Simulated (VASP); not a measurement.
A 62-atom supercell of CdTe (zinc blende) holds Cd vacancy with a neighbouring Te vacancy in charge state -2. It is relaxed twice, with the total moment held at 0 and at 2 μB. Level of theory: PBE GGA, VASP's PBE PAW potentials (set 64) (plane waves; VASP 6.6.1). Run with PREC = Normal, LREAL = Auto, ISYM = 0, NELECT = 560.0, EDIFF = 1E-5, 400 eV cut-off, 1×1×1 Γ-centred mesh, Gaussian smearing of 0.050 eV, potentials Cd Te.

The cell is charged, with a uniform compensating background. The supercell is sampled at Γ alone, which is coarse: total energies, pressure and levels can be off, energies of defects by several tenths of an eV.

Question: Which spin state lies lower, and by how much?

Answer: The state with 0 μB lies lower, by 0.97 eV.

The cell is a supercell with a defect, built from CdTe (zinc blende).
